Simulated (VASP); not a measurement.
Given:

```yaml
crystal:
  lattice:
    - [1.49817, -2.59491, 0.00000]
    - [1.49817, 2.59491, 0.00000]
    - [0.00000, 0.00000, 3.26631]
  atoms:
    - { symbol: Al, position: [0.00000, 0.00000, 0.00000] }
    - { symbol: B, position: [0.33333, 0.66667, 0.50000] }
    - { symbol: B, position: [0.66667, 0.33333, 0.50000] }
```

The numbers are results of revTPSS meta-GGA, VASP's PBE PAW potentials (set 64) (plane waves; VASP), not measurements. Settings: 520 eV cut-off, 13×13×11 Γ-centred mesh, tetrahedra with Blöchl corrections, potentials Al B.

**Question.** Predict the energy per atom (σ→0), band gap (over mesh and band path) with the smallest direct gap where there is one.

**Answer.** 
| Quantity | Result |
|---|---|
| band gap (over mesh and band path) | none (metal, semimetal or under 0.01 eV) |
| energy per atom (σ→0) | -7.074 eV/atom |

Total energies compare only between runs with the same potentials, cut-off and functional.

The compound is AlB2 in the AlB2 type structure. It was relaxed first. The electron count is odd and the run is not spin-polarised, which forces a metal.
